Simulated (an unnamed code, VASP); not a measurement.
# SnTeSe in two plane-wave programs, part 2 of 2

One calculation is typed for both programs; each brings its own data sets. How far apart do they land? The cell is taken from a series of runs on this material, whose earlier steps may have relaxed, scaled, displaced or heated it; both programs get it as it stands.

VASP 6.6.1 and the unnamed code.

So far: Starting point; VASP: zone-centre phonons, PBE.

**3. The unnamed code: zone-centre phonons, PBE**

Level of this step: the unnamed code beside VASP: Kohn-Sham DFT, plane waves, PBE (unnamed code).

The unnamed code runs on its PAW soft_1 files.

The same cell, functional, mesh and smearing now go to the unnamed code, which takes its cutoff from its data sets.

input.yaml reads:

```yaml
crystal:
  lattice:
    - [4.1123906471, 0.0, 0.0]
    - [-2.0561953235, 3.4577036608, 0.0]
    - [0.0, 0.0, 30.0]
  atoms:
    - { symbol: Sn, position: [0.0015139841, 0.0030279682, 0.335119184] }
    - { symbol: Se, position: [0.33472299, 0.66944598, 0.386667251] }
    - { symbol: Te, position: [0.663763026, 0.3275260519, 0.2748802315] }
  periodic: [true, true, false]
kpoints:
  mp_grid: { grid: [12, 12, 1] }
hamiltonian:
  xc: pbe
  pseudopotentials: { kind: paw, paw: { folder: soft_1 } }
scf:
  occupations: { method: methfessel_paxton, width: 0.2 }
output:
  eigenvalues: true
phonons:
  method: dfpt
```

Command:

```bash
> dft run input.yaml --threads 8 --pin off --max-ram 16384MiB --backend cpu --events-out ev --progress --plain --runs-dir out
```

Numbers of over 12 decimals in the logs are rounded to 6 here.

The log of the run:

```text
zone centre: on kpoints.mp_grid the ground state, and the responses unless they are solved on pairs of k-points, stand on 43 of the mesh's 144 k-points, reduced under 2 symmetry operations, with k and −k counted as one. Each operation leaves every solved displacement unchanged or reverses it
Engine: dft, x86_64-unknown-linux-gnu
Pseudopotentials: kind: paw
Pseudopotential: Sn, paw, valence charge 14, recommended cutoff 420 eV (normal), soft_1/Sn.paw
Pseudopotential: Se, paw, valence charge 16, recommended cutoff 420 eV (normal), soft_1/Se.paw
Pseudopotential: Te, paw, valence charge 16, recommended cutoff 420 eV (normal), soft_1/Te.paw
Functional definition: PBE
  parameter kappa = 0.804
  parameter beta = 0.066725
  exchange = pbe_x(kappa = kappa, mu = beta*pi^2/3)
  correlation = pbe_c(beta = beta)
Crystal: 3 atoms, lattice volume = 426.583 Å³
Basis set: ecut = 420 eV, 8341 PW (Γ), exchange–correlation on 60×60×432 points (8 copies of the dense FFT grid, shifted against one another)
Bands: 28, of which v1, the nominal top of the filled ones, is band 23 counted from 1 (22 counted from 0)
Symmetry: 2 space group operations
k-points: 43 of 144 (time reversal used)
Non-local potential: Sn, projectors of the file, l = 0: 2, l = 1: 2, l = 2: 2, l = 3: 1
Non-local potential: Se, projectors of the file, l = 0: 2, l = 1: 2, l = 2: 3, l = 3: 1
Non-local potential: Te, projectors of the file, l = 0: 2, l = 1: 2, l = 2: 2, l = 3: 1
PAW form: soft (Blöchl's): semilocal exchange-correlation on the pseudo side does not see the compensation charge
PAW one-centre angular grid: Sn, 590 points (default); XC on 64 Gauss nodes
PAW one-centre angular grid: Se, 590 points (default); XC on 64 Gauss nodes
PAW one-centre angular grid: Te, 590 points (default); XC on 64 Gauss nodes
Initial density: superposition of atomic densities (neutral atoms: chi_scale 0, normalization atom)
Initial wavefunctions: pseudopotential atomic-orbital guess
Functional: x = pbe(κ = 0.804, μ = 0.219515), c = pbe(β = 0.066725)
iter 1 solved again at ethr=2.01e-3 eV; its pass at ethr=3.10e-3 eV (dr2=9.26e-1 eV) is discarded
SCF iter   1: F=—  HF=-18474.142910 eV  |F-HF|=—  |Δ(HF+E_count)|=         —  Δρ=1.11e-2  dr2=9.35e-1  ethr=2.01e-3  ⟨swp⟩=1.2  Hψ=9509  notcnv=0
preconditioner: auto → LDOS  [metal: Δε(μ)=0.033 eV  Ē_g=8.920 eV  σ=0.200 eV  W_gap=0.14  n_scr=46 (ndim 8)  ℏωp=7.2 eV  f_vac=0.755  D(μ)=0.81/eV (n_scr^D=4)  β→1.0]
SCF iter   2: F=—  HF=-18474.120034 eV  |F-HF|=—  |Δ(HF+E_count)|=   2.29e-2  S|Δr|=    0.00e0  Δρ=7.83e-3  dr2=1.31e0  ethr=2.01e-3  ⟨swp⟩=4.2  Hψ=3046  notcnv=0  defer=10
SCF iter   3: F=—  HF=-18473.947754 eV  |F-HF|=—  |Δ(HF+E_count)|=   1.72e-1  S|Δr|=    0.00e0  Δρ=1.57e-3  dr2=6.39e-2  ethr=2.01e-3  ⟨swp⟩=3.2  Hψ=2128  notcnv=0  defer=13
SCF iter   4: F=—  HF=-18473.943279 eV  |F-HF|=—  |Δ(HF+E_count)|=   4.47e-3  S|Δr|=    0.00e0  Δρ=5.79e-4  dr2=2.83e-3  ethr=1.39e-4  ⟨swp⟩=2.7  Hψ=1995  notcnv=0  defer=12
SCF iter   5: F=—  HF=-18473.942646 eV  |F-HF|=—  |Δ(HF+E_count)|=   6.34e-4  S|Δr|=    0.00e0  Δρ=1.27e-4  dr2=1.10e-4  ethr=6.15e-6  ⟨swp⟩=2.9  Hψ=1960  notcnv=0  defer=12
SCF iter   6: F=—  HF=-18473.942709 eV  |F-HF|=—  |Δ(HF+E_count)|=   6.36e-5  S|Δr|=    0.00e0  Δρ=4.18e-5  dr2=1.88e-5  ethr=2.40e-7  ⟨swp⟩=3.5  Hψ=2341  notcnv=0  defer=12
SCF iter   7: F=—  HF=-18473.942714 eV  |F-HF|=—  |Δ(HF+E_count)|=   4.78e-6  S|Δr|=    0.00e0  Δρ=1.32e-5  dr2=7.16e-7  ethr=4.08e-8  ⟨swp⟩=3.1  Hψ=2040  notcnv=0  defer=12
SCF iter   8: F=—  HF=-18473.942763 eV  |F-HF|=—  |Δ(HF+E_count)|=   4.86e-5  S|Δr|=    0.00e0  Δρ=4.40e-6  dr2=1.23e-7  ethr=1.56e-9  ⟨swp⟩=3.0  Hψ=2339  notcnv=0  defer=12
SCF iter   9: F=—  HF=-18473.942763 eV  |F-HF|=—  |Δ(HF+E_count)|=   2.36e-8  S|Δr|=    0.00e0  Δρ=1.23e-6  dr2=5.30e-9  ethr=2.68e-10  ⟨swp⟩=2.9  Hψ=2179  notcnv=0  defer=12
SCF iter  10: F=—  HF=-18473.942763 eV  |F-HF|=—  |Δ(HF+E_count)|=   4.41e-8  S|Δr|=    0.00e0  Δρ=3.59e-7  dr2=4.66e-10  ethr=1.15e-11  ⟨swp⟩=3.0  Hψ=2547  notcnv=0  defer=12
SCF iter  11: F=—  HF=-18473.942763 eV  |F-HF|=—  |Δ(HF+E_count)|=   5.57e-9  S|Δr|=    0.00e0  Δρ=9.30e-8  dr2=3.43e-11  ethr=1.01e-12  ⟨swp⟩=3.0  Hψ=2376  notcnv=0  defer=12
SCF iter  12: F=-18473.942763 eV  HF=-18473.942763 eV  |F-HF|=3.38e-10  |Δ(HF+E_count)|=   1.38e-9  S|Δr|=    0.00e0  Δρ=2.27e-8  dr2=1.35e-12  ethr=1.00e-12  ⟨swp⟩=16.0  Hψ=8179  notcnv=0
SCF 1 converged in 12 iterations: F = -18473.942763 eV  dr2 = 1.35e-12
  greatest PAW one-centre occupation: 1.000 electrons in one spin orbital (limit 2), on the Se atom at site 1 (counted from 0), in its partial waves of l = 2
DFPT response loops at Γ: preconditioner auto → none (partly filled bands, converged f_vac=0.760); β = 0.50; Broyden in place of MSR1
SCF converged after 12 iterations
Stability not checked: this state was not tested for a lower state beside it, because cold or Methfessel-Paxton smearing, or corrected tetrahedra, fill the levels in a way that the test cannot read (fill_not_monotonic; see scf.lower_state_search)
Free energy (F): -18473.942763 eV
Harris-Foulkes:  -18473.942763 eV  (|F-HF|=3.38e-10)
Internal energy: -18473.942576 eV  (E = F + TS)
E sigma→0 (E₀):  -18473.942716 eV
Entropy (-TS):   -0.000187 eV (-0.062 meV/atom)
Fermi energy:    -5.353259 eV
Step filling:    the computed levels leave a gap of 0.0138 eV = 0.1 smearing widths at the electron count; against every level under it full and every level over it empty, smearing changes F+E_penalty+E_count by -0.376 meV and its σ→0 estimate by -0.329 meV
--- Per-component energies (eV) ---
  E_band       = -1375.860157
  E_kinetic    = 448.604162
  E_local      = -83492.048150  (includes V_loc(G=0)·N_el)
  E_nonlocal   = -143.425175
  E_hartree    = 41495.618122
  E_xc         = -331.310460
  E_vxc        = -269.772038  (∫ρ·V_xc dr)
  E_paw        = -11172.509166  (= ΣΔE_a)
  E_vpaw       = -910.455266  (= ΣTr[D̂ρ^β])
  E_aug_tail   = 0.000030  (compensation charges beyond the density's cutoff)
  E_ewald      = 34721.128062
  E_smearing   = -0.000187  (= −TS)
  E_closure    = -0.000000  (closes the sum)
  Σ components = -18473.942763   (vs F -18473.942763, Δ=0.00e0)
--- Band table (eV; the first three rows and the last of 43) ---
  k-point 0: bands = [... 19 lower, -6.5658, -6.4528, -5.4580, -5.2715, -4.7593, -2.7877, -1.9098 (-1.9098°), -1.7237, ... 1 higher]
  k-point 1: bands = [... 19 lower, -6.7230, -6.7140, -5.8048, -5.4844, -4.3694, -2.5190, -1.7578 (-1.7578°), -1.7072, ... 1 higher]
  k-point 2: bands = [... 19 lower, -7.0539, -6.7482, -6.5643, -5.5844, -4.1197, -2.4727, -1.4035 (-1.4035°), -1.1028, ... 1 higher]
  k-point 42: bands = [... 19 lower, -8.7531, -8.0520, -6.8449, -6.1337, -4.2772, -1.5433, -0.6748, -0.2513, ... 1 higher]
  ° read free of the cell's end (the report's vacuum.weakly_bound_levels)
--- Phonons (Γ-DFPT): 9 representative perturbations + reference, on 43 of 144 k-points (Σ response iterations 33) ---
  k mesh reduced under 2 symmetry operations, with k and −k counted as one. Each operation leaves every solved displacement unchanged or reverses it
  ASR residual: 1.585e-4 → 0.000e0 eV/Å²; symmetrization residual: 2.589e-5 eV/Å²
  ASR residual per site (eV/Å²): 1.58e-4 1.34e-4 3.37e-5
  Γ frequencies (cm⁻¹): 0.00 0.00 0.00 74.77 79.91 105.14 116.06 131.48 203.91
  non-analytic LO–TO correction: not included (Born effective charges unavailable; polar crystals: no LO–TO splitting at Γ)
```

It took 56 s on 8 threads of AMD EPYC 7B13 (Zen 3), shared host; peak memory 2.3 GiB.

**4. Differences**

Known differences besides the potentials themselves: the unnamed code cuts the interaction across the vacuum, VASP repeats the sheet without a dipole correction; the data sets hold 46 valence electrons in the unnamed code (on its PAW soft_1 files) and 26 in VASP; the cutoff is 420 eV in the unnamed code and 500 eV in VASP. Total energies have different zeros and are not compared.

The two programs side by side:

```
             quantity  unnamed  VASP  difference
optical mode 1 (cm⁻¹)    74.8   74.7     +0.03 %
optical mode 2 (cm⁻¹)    79.9   79.9     +0.02 %
optical mode 3 (cm⁻¹)   105.1  105.1     +0.08 %
optical mode 4 (cm⁻¹)   116.1  116.0     +0.04 %
optical mode 5 (cm⁻¹)   131.5  131.8     -0.21 %
optical mode 6 (cm⁻¹)   203.9  204.3     -0.19 %
```

Modes are paired by rising frequency, not by their patterns, so a pair may set unlike modes beside each other; they are those without the splitting of longitudinal modes. Where the cell holds vacuum, a pressure given here is an average over it and none of the material.

**5. Results**

| Property | Result |
| --- | --- |
| r.m.s. difference of the optical zone-centre modes, each program's sorted by frequency (zone-centre phonons, PBE) | 0.20 cm⁻¹ |

The r.m.s. difference of the optical zone-centre modes, each program's sorted by frequency is 0.20 cm⁻¹ (zone-centre phonons, PBE). The data sets hold unlike numbers of valence electrons (46 in the unnamed code and 26 in VASP), so part of the differences may come from the potentials. Such differences can come from data sets, numerical settings and the points named under the comparisons, not from the functional's error against experiment.

[Lines on the potential files, build, host, timing and source positions are cut from VASP's logs without a mark.]

[Logs are printed without paths, hosts, clocks, repeated set-up lines and the standing remarks that a program may print on its own settings, such as how far it seeks lower states.]

[Hosts, paths, dates, database ids (printed as entryN), source tags and the programs' standing remarks are cut or masked in the printed files.]

[VASP runs that did not converge can be left out without a line of their own.]
